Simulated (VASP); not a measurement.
Calculation: PBEsol GGA, VASP's PBE PAW potentials (set 64) (plane waves; VASP).

VASP ran on this input.

File KPOINTS:
```
Automatic mesh
0
Gamma
9 9 9
0 0 0
```

POSCAR:
```
GaAs
1.0
  0.0000000000   2.6086364844   2.6086364844
  2.6086364844   0.0000000000   2.6086364844
  2.6086364844   2.6086364844   0.0000000000
Ga As
1 1
direct
  0.0000000000   1.0000000000   1.0000000000
  0.2500000000   0.2500000000   0.2500000000
```

**INCAR**
```
IBRION = 2   ! conjugate gradients
NELM = 100   ! most electronic steps
PSTRESS = 300   ! kbar
LMAXMIX = 4   ! l cut-off of mixed one-centre charges
ISMEAR = 0
LWAVE = .False.
ENCUT = 500
ISIF = 3   ! ions, shape and volume
NSW = 40   ! most ionic steps
LREAL = .False.
LASPH = .True.
SIGMA = 0.05   ! width (eV)
EDIFF = 1E-6
ALGO = Normal
PREC = Accurate
GGA = PS   ! PBEsol
EDIFFG = -0.02   ! ionic stop
LCHARG = .False.
SYSTEM = GaAs
```

POTCAR, in this order: Ga_d As (PBE.64 set). Program: vasp_std.

### Question
Predict the energy per atom (σ→0), without the pressure–volume term.

### Answer

energy per atom (σ→0): -4177 meV/atom

**OSZICAR**
```
...
DAV:   6    -0.841680312514E+01    0.23360E+00   -0.30233E-01  1450   0.150E+01    0.238E+00
DAV:   7    -0.835515531953E+01    0.61648E-01   -0.12332E-01  1333   0.390E+00    0.582E-01
DAV:   8    -0.835333721846E+01    0.18181E-02   -0.13441E-02  1065   0.180E+00    0.234E-01
DAV:   9    -0.835340849583E+01   -0.71277E-04   -0.97553E-04  1073   0.346E-01    0.393E-02
DAV:  10    -0.835341599298E+01   -0.74972E-05   -0.94634E-05  1156   0.163E-01    0.179E-02
DAV:  11    -0.835342851567E+01   -0.12523E-04   -0.19052E-05  1025   0.578E-02    0.492E-03
DAV:  12    -0.835342847065E+01    0.45020E-07   -0.97247E-07   755   0.193E-02
   1 F= -.17055762E+01 E0= -.17055762E+01  d E =-.170558E+01
```

F and E0 in the last line of OSZICAR include the pressure–volume term, so they are enthalpies. The structure is zinc blende (F-43m), the phase of GaAs at ambient pressure. At 30 GPa it is hypothetical, as real GaAs has turned into a denser phase by then. It was relaxed first under an external pressure of 30 GPa.
